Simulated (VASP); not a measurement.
All values below come from PBE GGA, VASP's PBE PAW potentials (set 64) (plane waves; VASP).

VASP ran on this input.

File KPOINTS:
```
kpoints
0
G
6 6 1
0 0 0
```

**INCAR**
```
SIGMA = 0.05
NELMIN = 4
ISIF = 2   ! forces and stress, cell fixed
NSW = 50   ! most ionic steps
LREAL = .FALSE.   ! projection in real space or not
EDIFFG = -0.03
DIPOL = 0.5 0.5 0.5
ENCUT = 450   ! plane-wave cut-off (eV)
EDIFF = 1E-5
ISMEAR = 0   ! Gaussian
SYSTEM = PbF2(111) slab
ALGO = Normal
LASPH = .TRUE.
IBRION = 2   ! conjugate gradients
GGA = PE   ! PBE
PREC = Normal
LCHARG = .FALSE.
LWAVE = .TRUE.
LMAXMIX = 4   ! l cut-off of mixed one-centre charges
NELM = 100   ! most electronic steps
LDIPOL = .TRUE.
IDIPOL = 3
```

### POSCAR
```
PbF2(111) slab
1
    4.2392295280     0.0000000000     0.0000000000
   -2.1196147640     3.6712804381    -0.0000000000
   -0.0000000000    -0.0000000000    25.5232842156
F Pb
6 3
Direct
  0.6666670000   0.3333330000   0.3304820000
  0.3333330000   0.6666670000   0.4660960000
  0.0000000000   0.0000000000   0.3982890000
  0.0000000000   0.0000000000   0.6017110000
  0.6666670000   0.3333330000   0.5339040000
  0.3333330000   0.6666670000   0.6695180000
  0.3333330000   0.6666670000   0.3643860000
  0.0000000000   0.0000000000   0.5000000000
  0.6666670000   0.3333330000   0.6356140000
```

POTCAR, in this order: F Pb_d (PBE.64 set). Program: vasp_std.

Output of the run:

File OSZICAR:
```
...
DAV:   1    -0.426392206119E+02    0.36542E-02   -0.24752E+00   708   0.806E+00    0.164E-01
DAV:   2    -0.426442072684E+02   -0.49867E-02   -0.53988E-02   902   0.150E+00    0.789E-02
DAV:   3    -0.426441052839E+02    0.10198E-03   -0.95165E-04   972   0.199E-01    0.590E-02
DAV:   4    -0.426438946290E+02    0.21065E-03   -0.20390E-04   888   0.138E-01    0.241E-02
DAV:   5    -0.426438337358E+02    0.60893E-04   -0.12435E-04   878   0.994E-02    0.116E-02
DAV:   6    -0.426438447929E+02   -0.11057E-04   -0.65230E-05   754   0.582E-02    0.112E-02
DAV:   7    -0.426438496045E+02   -0.48116E-05   -0.27450E-05   646   0.430E-02
   4 F= -.42643850E+02 E0= -.42643850E+02  d E =-.336181E-01
       N       E                     dE             d eps       ncg     rms          rms(c)
DAV:   1    -0.426345753144E+02    0.92695E-02   -0.10269E+01   700   0.162E+01    0.360E-01
DAV:   2    -0.426555731627E+02   -0.20998E-01   -0.22222E-01   802   0.255E+00    0.162E-01
DAV:   3    -0.426554260483E+02    0.14711E-03   -0.52881E-03   996   0.494E-01    0.118E-01
DAV:   4    -0.426549534958E+02    0.47255E-03   -0.63637E-04   920   0.313E-01    0.493E-02
DAV:   5    -0.426548619229E+02    0.91573E-04   -0.41781E-04   994   0.255E-01    0.169E-02
DAV:   6    -0.426548597617E+02    0.21611E-05   -0.20817E-04  1050   0.147E-01    0.158E-02
DAV:   7    -0.426548583070E+02    0.14548E-05   -0.44508E-05   818   0.528E-02
   5 F= -.42654858E+02 E0= -.42654858E+02  d E =-.110087E-01
       N       E                     dE             d eps       ncg     rms          rms(c)
DAV:   1    -0.425808714000E+02    0.73988E-01   -0.38465E+01   700   0.315E+01    0.747E-01
DAV:   2    -0.426665299379E+02   -0.85659E-01   -0.91355E-01   834   0.528E+00    0.383E-01
DAV:   3    -0.426654278221E+02    0.11021E-02   -0.23193E-02   968   0.128E+00    0.259E-01
DAV:   4    -0.426634656685E+02    0.19622E-02   -0.29785E-03   958   0.753E-01    0.118E-01
DAV:   5    -0.426629433206E+02    0.52235E-03   -0.16146E-03  1092   0.463E-01    0.405E-02
DAV:   6    -0.426628460444E+02    0.97276E-04   -0.72715E-04  1106   0.279E-01    0.253E-02
DAV:   7    -0.426628555185E+02   -0.94741E-05   -0.20128E-04   824   0.971E-02    0.130E-02
DAV:   8    -0.426628533770E+02    0.21416E-05   -0.43579E-05   756   0.599E-02
   6 F= -.42662853E+02 E0= -.42662853E+02  d E =-.190038E-01
       N       E                     dE             d eps       ncg     rms          rms(c)
DAV:   1    -0.426627283893E+02    0.12713E-03   -0.76930E-02   704   0.140E+00    0.315E-02
DAV:   2    -0.426628924319E+02   -0.16404E-03   -0.16741E-03   766   0.229E-01    0.136E-02
DAV:   3    -0.426628942388E+02   -0.18069E-05   -0.37791E-05   720   0.391E-02    0.953E-03
DAV:   4    -0.426628955629E+02   -0.13240E-05   -0.37262E-06   532   0.223E-02
   7 F= -.42662896E+02 E0= -.42662896E+02  d E =-.190460E-01
       N       E                     dE             d eps       ncg     rms          rms(c)
DAV:   1    -0.426607290820E+02    0.21652E-02   -0.23069E+00   700   0.758E+00    0.156E-01
DAV:   2    -0.426652150088E+02   -0.44859E-02   -0.46210E-02   796   0.129E+00    0.662E-02
DAV:   3    -0.426652294138E+02   -0.14405E-04   -0.93781E-04   976   0.168E-01    0.475E-02
DAV:   4    -0.426651699504E+02    0.59463E-04   -0.15821E-04   818   0.967E-02    0.143E-02
DAV:   5    -0.426651718588E+02   -0.19085E-05   -0.55365E-05   772   0.384E-02
   8 F= -.42665172E+02 E0= -.42665172E+02  d E =-.227630E-02
       N       E                     dE             d eps       ncg     rms          rms(c)
DAV:   1    -0.426255870568E+02    0.39583E-01   -0.20728E+01   700   0.228E+01    0.508E-01
DAV:   2    -0.426712105130E+02   -0.45623E-01   -0.47454E-01   828   0.430E+00    0.241E-01
DAV:   3    -0.426710681905E+02    0.14232E-03   -0.88447E-03   958   0.552E-01    0.162E-01
DAV:   4    -0.426704287460E+02    0.63944E-03   -0.14977E-03   794   0.291E-01    0.547E-02
DAV:   5    -0.426704107106E+02    0.18035E-04   -0.44313E-04   858   0.127E-01    0.201E-02
DAV:   6    -0.426704072499E+02    0.34607E-05   -0.53340E-05   702   0.509E-02
   9 F= -.42670407E+02 E0= -.42670407E+02  d E =-.751169E-02
       N       E                     dE             d eps       ncg     rms          rms(c)
DAV:   1    -0.424636981722E+02    0.20671E+00   -0.82838E+01   700   0.460E+01    0.113E+00
DAV:   2    -0.426790675329E+02   -0.21537E+00   -0.22567E+00   814   0.896E+00    0.640E-01
DAV:   3    -0.426769899850E+02    0.20775E-02   -0.47993E-02   922   0.129E+00    0.400E-01
DAV:   4    -0.426740457866E+02    0.29442E-02   -0.81115E-03   836   0.597E-01    0.153E-01
DAV:   5    -0.426739330982E+02    0.11269E-03   -0.15203E-03   940   0.291E-01    0.108E-01
DAV:   6    -0.426737210582E+02    0.21204E-03   -0.10143E-03   768   0.205E-01    0.219E-02
DAV:   7    -0.426737362919E+02   -0.15234E-04   -0.17280E-04   834   0.842E-02    0.148E-02
DAV:   8    -0.426737366511E+02   -0.35912E-06   -0.19815E-05   632   0.318E-02
  10 F= -.42673737E+02 E0= -.42673737E+02  d E =-.108411E-01
       N       E                     dE             d eps       ncg     rms          rms(c)
DAV:   1    -0.426676100654E+02    0.61262E-02   -0.32316E+00   700   0.912E+00    0.189E-01
DAV:   2    -0.426738936449E+02   -0.62836E-02   -0.65258E-02   764   0.160E+00    0.790E-02
DAV:   3    -0.426739385944E+02   -0.44949E-04   -0.14955E-03   936   0.256E-01    0.576E-02
DAV:   4    -0.426738793324E+02    0.59262E-04   -0.27944E-04   928   0.184E-01    0.191E-02
DAV:   5    -0.426738900924E+02   -0.10760E-04   -0.95931E-05   940   0.582E-02    0.128E-02
DAV:   6    -0.426738978038E+02   -0.77113E-05   -0.28605E-05   596   0.346E-02
  11 F= -.42673898E+02 E0= -.42673898E+02  d E =-.110022E-01
       N       E                     dE             d eps       ncg     rms          rms(c)
DAV:   1    -0.426575678573E+02    0.16322E-01   -0.73644E+00   704   0.141E+01    0.296E-01
DAV:   2    -0.426751039020E+02   -0.17536E-01   -0.18813E-01   852   0.305E+00    0.148E-01
DAV:   3    -0.426749069717E+02    0.19693E-03   -0.33565E-03  1016   0.485E-01    0.109E-01
DAV:   4    -0.426745620692E+02    0.34490E-03   -0.66322E-04  1062   0.333E-01    0.465E-02
DAV:   5    -0.426744973467E+02    0.64723E-04   -0.35260E-04  1102   0.201E-01    0.202E-02
DAV:   6    -0.426744961413E+02    0.12054E-05   -0.14546E-04   954   0.937E-02    0.137E-02
DAV:   7    -0.426744969974E+02   -0.85612E-06   -0.22168E-05   642   0.439E-02
  12 F= -.42674497E+02 E0= -.42674497E+02  d E =-.599194E-03
       N       E                     dE             d eps       ncg     rms          rms(c)
DAV:   1    -0.426728813190E+02    0.16148E-02   -0.10045E+00   704   0.513E+00    0.976E-02
DAV:   2    -0.426748716126E+02   -0.19903E-02   -0.21471E-02   852   0.100E+00    0.485E-02
DAV:   3    -0.426748717757E+02   -0.16310E-06   -0.46408E-04   882   0.129E-01    0.366E-02
DAV:   4    -0.426748379636E+02    0.33812E-04   -0.71535E-05   880   0.709E-02    0.150E-02
DAV:   5    -0.426748333881E+02    0.45755E-05   -0.31210E-05   702   0.523E-02
  13 F= -.42674833E+02 E0= -.42674833E+02  d E =-.935584E-03
       N       E                     dE             d eps       ncg     rms          rms(c)
DAV:   1    -0.426676903051E+02    0.71477E-02   -0.34357E+00   700   0.894E+00    0.207E-01
DAV:   2    -0.426751938521E+02   -0.75035E-02   -0.78468E-02   762   0.142E+00    0.963E-02
DAV:   3    -0.426751126701E+02    0.81182E-04   -0.17640E-03   900   0.257E-01    0.717E-02
DAV:   4    -0.426748821819E+02    0.23049E-03   -0.27827E-04   758   0.201E-01    0.200E-02
DAV:   5    -0.426748685620E+02    0.13620E-04   -0.21484E-04   904   0.118E-01    0.980E-03
DAV:   6    -0.426748672937E+02    0.12683E-05   -0.24331E-05   724   0.345E-02
  14 F= -.42674867E+02 E0= -.42674867E+02  d E =-.339056E-04
```

### OUTCAR
```
------------------------ aborting loop because EDIFF is reached ----------------------------------------
  FORCE on cell =-STRESS in cart. coord.  units (eV):
  Direction    XX          YY          ZZ          XY          YZ          ZX
  --------------------------------------------------------------------------------------
  Total       -3.0659748     -3.0659747     -1.9430567      0.0000000     -0.0000000      0.0000000
  in kB      -12.3662525    -12.3662524     -7.8370930      0.0000000     -0.0000000      0.0000000
  external PRESSURE =     -10.8565326 kB  Pullay stress =       0.0000000 kB
  volume of cell :      397.23
      direct lattice vectors                 reciprocal lattice vectors
     4.239229528  0.000000000  0.000000000     0.235891922  0.136192265  0.000000000
    -2.119614764  3.671280438  0.000000000     0.000000000  0.272384531  0.000000000
     0.000000000  0.000000000 25.523284216     0.000000000  0.000000000  0.039179911
 POSITION                                       TOTAL-FORCE (eV/Angst)
 -----------------------------------------------------------------------------------
      2.11962      1.22376      8.62350        -0.000000      0.000000     -0.009937
     -0.00000      2.44752     11.85055         0.000000     -0.000000     -0.027867
      4.23923      0.00000     10.23667         0.000000      0.000000      0.006817
      4.23923      0.00000     15.28661         0.000000     -0.000000     -0.006817
      2.11962      1.22376     13.67274         0.000000      0.000000      0.027867
     -0.00000      2.44752     16.89978        -0.000000      0.000000      0.009937
     -0.00000      2.44752      9.33157         0.000000      0.000000      0.019563
      4.23923      0.00000     12.76164         0.000000      0.000000      0.000000
      2.11962      1.22376     16.19171        -0.000000     -0.000000     -0.019563
 -----------------------------------------------------------------------------------
    total drift:                                0.000000      0.000000      0.000000
  FREE ENERGIE OF THE ION-ELECTRON SYSTEM (eV)
  ---------------------------------------------------
  free  energy   TOTEN  =       -42.6748672937 eV

  energy  without entropy=      -42.6748672937  energy(sigma->0) =      -42.67486729

 reached required accuracy - stopping structural energy minimisation
```
(Selected blocks of OUTCAR.)

CONTCAR:
```
PbF2(111) slab
   1.00000000000000
     4.2392295280000001    0.0000000000000000    0.0000000000000000
    -2.1196147640000000    3.6712804381000002    0.0000000000000000
     0.0000000000000000    0.0000000000000000   25.5232842156000004
  F               Pb
     6     3
Direct
     0.6666669999999968    0.3333330000000032    0.3378680089062863
     0.3333330000000032    0.6666669999999968    0.4643033353337528
     1.0000000000000000    0.0000000000000000    0.4010719015084472
     1.0000000000000000    0.0000000000000000    0.5989280984915527
     0.6666669999999968    0.3333330000000032    0.5356966646662473
     0.3333330000000032    0.6666669999999968    0.6621319910937136
     0.3333330000000032    0.6666669999999968    0.3656101430616519
     1.0000000000000000    0.0000000000000000    0.5000000000000000
     0.6666669999999968    0.3333330000000032    0.6343898569383482
```

### OUTCAR
```
 val. band max:       -3.3221574515   @ k =   0.3333   0.3333   0.0000

 cond. band min:       0.9413924271   @ k =   0.5000  -0.0000   0.0000


 Fermi energy:        -3.0129024201

 k-point     1 :       0.0000    0.0000    0.0000
  band No.  band energies     occupation
      1     -24.4963      2.00000
      2     -24.2730      2.00000
      3     -24.0051      2.00000
      4     -23.9505      2.00000
      5     -23.4031      2.00000
      6     -23.3996      2.00000
      7     -18.0424      2.00000
      8     -18.0424      2.00000
      9     -17.9723      2.00000
     10     -17.9722      2.00000
     11     -17.9697      2.00000
     12     -17.9008      2.00000
     13     -17.9008      2.00000
     14     -17.8960      2.00000
     15     -17.8960      2.00000
     16     -17.8866      2.00000
     17     -17.8660      2.00000
     18     -17.8660      2.00000
     19     -17.8651      2.00000
     20     -17.8651      2.00000
     21     -17.8270      2.00000
     22      -9.3026      2.00000
     23      -8.6040      2.00000
     24      -8.1966      2.00000
     25      -6.2613      2.00000
     26      -6.0654      2.00000
     27      -6.0654      2.00000
     28      -6.0521      2.00000
     29      -5.9683      2.00000
     30      -5.9682      2.00000
     31      -5.4019      2.00000
     32      -5.4018      2.00000
     33      -5.3400      2.00000
     34      -5.3400      2.00000
     35      -5.1396      2.00000
     36      -5.1396      2.00000
     37      -5.1355      2.00000
     38      -5.1354      2.00000
     39      -4.9558      2.00000
     40      -4.6836      2.00000
     41      -4.6482      2.00000
     42      -3.8536      2.00000
     43       1.1303      0.00000
     44       1.2167      0.00000
     45       2.3689      0.00000
     46       3.2419      0.00000
     47       3.2619      0.00000
     48       3.2620      0.00000
     49       3.5426      0.00000
     50       3.8196      0.00000

...
```

At this cut-off the stress carries a Pulay error, which pulls relaxed volumes low. Unless said otherwise, spin-orbit coupling is left out, though it shifts the bands of the heavy elements here.

The cell is a thin slab with vacuum, built from PbF2 (fluorite, the β form): (111) face.
